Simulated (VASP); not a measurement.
Here is the system:

```xyz
4
Lattice="2.1495 1.2410 6.7803 -2.1495 1.2410 6.7803 0.0000 -2.4820 6.7803" Properties=species:S:1:pos:R:3 pbc="T T T"
Te     0.0000     0.0000     4.9812
Te     0.0000     0.0000    15.3597
Ag     0.0000     0.0000    10.1704
Sb     0.0000     0.0000     0.0000
```

These are PBE GGA with D3 dispersion (Becke-Johnson damping), VASP's PBE PAW potentials (set 64) (plane waves; VASP) values and carry that method's errors. Numerical set-up: 400 eV cut-off, Gaussian smearing of 0.050 eV, potentials Te Ag Sb.

Give the energies of bands 4 to 17 at the high-symmetry points, in eV from the Fermi level.

```csv
band,Γ,T,H2,L,S0,F
4,-4.96,-5.02,-5.53,-5.86,-5.41,-5.65
5,-4.96,-4.96,-5.19,-5.28,-5.32,-4.85
6,-4.44,-4.96,-5.14,-5.02,-5.06,-4.68
7,-4.30,-4.31,-4.49,-4.20,-4.53,-4.58
8,-4.30,-4.31,-4.43,-4.17,-4.46,-4.17
9,-2.27,-3.27,-4.09,-3.83,-4.10,-4.16
10,-2.00,-1.64,-3.87,-3.39,-4.06,-3.72
11,-2.00,-1.64,-3.54,-2.76,-3.32,-3.50
12,-1.76,-1.34,-2.41,-2.70,-2.82,-3.32
13,-0.64,-1.34,-2.31,-2.30,-2.04,-0.52
14,-0.64,-0.30,-0.69,-1.65,-0.84,-0.41
15,0.82,0.25,0.32,-0.36,1.19,0.95
16,0.82,1.57,2.67,2.94,1.71,1.12
17,0.83,1.57,3.10,3.51,3.30,1.50
```

It has no gap at this level: it comes out as a metal or semimetal.

The structure comes from a measured AgSbTe2 entry (R-3m) of the Crystallography Open Database, whose conditions weren't checked. It was relaxed first.
